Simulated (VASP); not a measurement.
Given:

```yaml
crystal:
  lattice:
    - [3.56409, 0.00000, 0.00000]
    - [0.00000, 3.56409, 0.00000]
    - [0.00000, 0.00000, 3.56409]
  atoms:
    - { symbol: Al, position: [0.00000, 0.00000, 0.00000] }
    - { symbol: Ni, position: [0.00000, 0.50000, 0.50000], spin: 0.3 }
    - { symbol: Ni, position: [0.50000, 0.00000, 0.50000], spin: 0.3 }
    - { symbol: Ni, position: [0.50000, 0.50000, 0.00000], spin: 0.3 }
```

These are PBE GGA, VASP's PBE PAW potentials (set 64) (plane waves; VASP) values and carry that method's errors. Settings: 480 eV cut-off, 12×12×12 Γ-centred mesh, first-order Methfessel-Paxton smearing of 0.10 eV, potentials Al Ni.

Each row applies one change to this cell, which was relaxed at other settings and keeps the small stress of the first row; at a fixed cut-off the stress holds a Pulay part, so it need not integrate to ΔE exactly. Stress is in GPa, positive when the cell is compressed.

```
change                      ΔE (meV/atom)     σxx     σyy     σzz  largest shear component, with its sign (GPa)  largest force (eV/Å)  moment (μB)
--------------------------  -------------  ------  ------  ------  --------------------------------------------  --------------------  -----------
none                                  0.0    0.37    0.37    0.37                                          0.00                 0.000         0.73
isotropic strain of +0.5 %            1.0   -2.26   -2.26   -2.26                                          0.00                 0.000         0.74
isotropic strain of -0.5 %            1.9    3.21    3.21    3.21                                          0.00                 0.000         0.73
isotropic strain of +1.0 %            4.7   -4.70   -4.70   -4.70                                          0.00                 0.000         0.74
isotropic strain of -1.0 %            6.8    6.26    6.26    6.26                                          0.00                 0.000         0.72
isotropic strain of +1.5 %           11.1   -6.96   -6.96   -6.96                                          0.00                 0.000         0.75
isotropic strain of -1.5 %           15.0    9.52    9.52    9.52                                          0.00                 0.000         0.72
isotropic strain of +2.0 %           19.9   -9.06   -9.06   -9.06                                          0.00                 0.000         0.75
isotropic strain of -2.0 %           26.5   13.04   13.04   13.04                                          0.00                 0.000         0.71
isotropic strain of +2.5 %           31.0  -11.00  -11.00  -11.00                                          0.00                 0.000         0.76
isotropic strain of -2.5 %           41.7   16.83   16.83   16.83                                          0.00                 0.000         0.70
isotropic strain of +3.0 %           44.2  -12.78  -12.78  -12.78                                          0.00                 0.000         0.76
isotropic strain of -3.0 %           60.6   20.90   20.90   20.90                                          0.00                 0.000         0.70
```

Failed runs are left out, and for metals the shear rows, which the mesh's noise covers.

The compound is Ni3Al in the L1_2 structure. The spin order is the one that the start imposed; others were not tried in this run.
